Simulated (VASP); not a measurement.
Output of a VASP run:

File OSZICAR:
```
       N       E                     dE             d eps       ncg     rms          rms(c)
DAV:   1     0.336109393132E+02    0.33611E+02   -0.68786E+03   384   0.111E+03
DAV:   2    -0.436796171025E+02   -0.77291E+02   -0.70868E+02   460   0.204E+02
DAV:   3    -0.484357896148E+02   -0.47562E+01   -0.47095E+01   588   0.459E+01
DAV:   4    -0.486721390197E+02   -0.23635E+00   -0.23580E+00   572   0.967E+00
DAV:   5    -0.486779496376E+02   -0.58106E-02   -0.58098E-02   528   0.131E+00    0.120E+01
DAV:   6    -0.445740314633E+02    0.41039E+01   -0.19251E+00   568   0.891E+00    0.834E+00
DAV:   7    -0.452485677121E+02   -0.67454E+00   -0.85363E-01   552   0.902E+00    0.135E+00
DAV:   8    -0.452959140771E+02   -0.47346E-01   -0.63765E-01   492   0.634E+00    0.239E+00
DAV:   9    -0.442855217283E+02    0.10104E+01   -0.21235E-01   384   0.489E+00    0.146E+00
DAV:  10    -0.444350978233E+02   -0.14958E+00   -0.36938E-02   468   0.211E+00    0.362E-01
DAV:  11    -0.445077697689E+02   -0.72672E-01   -0.15812E-01   392   0.413E+00    0.106E+00
DAV:  12    -0.445389323763E+02   -0.31163E-01   -0.24185E-02   392   0.171E+00    0.500E-01
DAV:  13    -0.445776928842E+02   -0.38761E-01   -0.97568E-03   412   0.976E-01    0.398E-01
DAV:  14    -0.445807681509E+02   -0.30753E-02   -0.29549E-04   552   0.159E-01    0.357E-01
DAV:  15    -0.445854963276E+02   -0.47282E-02   -0.20638E-03   392   0.547E-01    0.217E-01
DAV:  16    -0.445884890721E+02   -0.29927E-02   -0.34527E-03   416   0.664E-01    0.357E-01
DAV:  17    -0.445892523016E+02   -0.76323E-03   -0.88775E-04   404   0.352E-01    0.187E-01
DAV:  18    -0.445892620958E+02   -0.97942E-05   -0.36309E-05   492   0.744E-02    0.143E-01
DAV:  19    -0.445893477506E+02   -0.85655E-04   -0.52580E-05   420   0.923E-02    0.119E-01
DAV:  20    -0.445893493834E+02   -0.16328E-05   -0.39927E-06   524   0.176E-02    0.104E-01
DAV:  21    -0.445893427567E+02    0.66267E-05   -0.69469E-06   460   0.294E-02    0.859E-02
DAV:  22    -0.445893766877E+02   -0.33931E-04   -0.32797E-05   576   0.498E-02    0.357E-02
DAV:  23    -0.445893853118E+02   -0.86241E-05   -0.62616E-06   436   0.308E-02    0.127E-02
DAV:  24    -0.445893855328E+02   -0.22100E-06   -0.88504E-07   532   0.720E-03    0.109E-02
DAV:  25    -0.445893855332E+02   -0.36835E-09   -0.67650E-07   520   0.668E-03
   1 F= -.44589386E+02 E0= -.44589386E+02  d E =-.225118E-14
```

OUTCAR:
```
------------------------ aborting loop because EDIFF is reached ----------------------------------------
  FORCE on cell =-STRESS in cart. coord.  units (eV):
  Direction    XX          YY          ZZ          XY          YZ          ZX
  --------------------------------------------------------------------------------------
  Total       -0.4698727     -0.4698727     -0.4698727      0.0000000      0.0000000      0.0000000
  in kB       -9.6719320     -9.6719320     -9.6719320      0.0000000      0.0000000      0.0000000
  external PRESSURE =      -9.6719320 kB  Pullay stress =       0.0000000 kB
  volume of cell :       77.84
      direct lattice vectors                 reciprocal lattice vectors
     0.000000000  3.388825402  3.388825402    -0.147543748  0.147543748  0.147543748
     3.388825402  0.000000000  3.388825402     0.147543748 -0.147543748  0.147543748
     3.388825402  3.388825402  0.000000000     0.147543748  0.147543748 -0.147543748
 POSITION                                       TOTAL-FORCE (eV/Angst)
 -----------------------------------------------------------------------------------
      0.00000      0.00000      0.00000        -0.000000     -0.000000     -0.000000
      3.38883      3.38883      3.38883         0.000000      0.000000      0.000000
 -----------------------------------------------------------------------------------
    total drift:                                0.000000      0.000000      0.000000
  FREE ENERGIE OF THE ION-ELECTRON SYSTEM (eV)
  ---------------------------------------------------
  free  energy   TOTEN  =       -44.5893855332 eV

  energy  without entropy=      -44.5893855332  energy(sigma->0) =      -44.58938553
```
(Selected blocks of OUTCAR.)

POSCAR:
```
SrTe
1
    0.0000000000     3.3888254018     3.3888254018
    3.3888254018     0.0000000000     3.3888254018
    3.3888254018     3.3888254018     0.0000000000
Sr Te
1 1
Direct
  0.0000000000   0.0000000000   0.0000000000
  0.5000000000   0.5000000000   0.5000000000
```

Q: Reconstruct the remaining input files.

A: One answer among several that fit: the input of the run itself, r2SCAN meta-GGA, plane waves, VASP's PBE PAW potentials (set 64).

### KPOINTS
```
Regular mesh
0
gamma
 6 6 6
0 0 0
```

### INCAR
```
ENCUT = 480   # plane-wave cut-off (eV)
LREAL = F   # projection in real space or not
LMIXTAU = T
ALGO = Normal
ISMEAR = 0   # Gaussian
EDIFF = 1E-7
METAGGA = R2SCAN
LASPH = T
PREC = Accurate
SIGMA = 0.05   # width (eV)
LMAXMIX = 4   # l cut-off of mixed one-centre charges
SYSTEM = SrTe
ISIF = 2
LCHARG = F
NELM = 100   # most electronic steps
LWAVE = F
```

POTCAR, in this order: Sr_sv Te (PBE.64 set). Program: vasp_std.

The compound is SrTe in the rock salt structure. This cell was strained or had an atom moved on purpose.
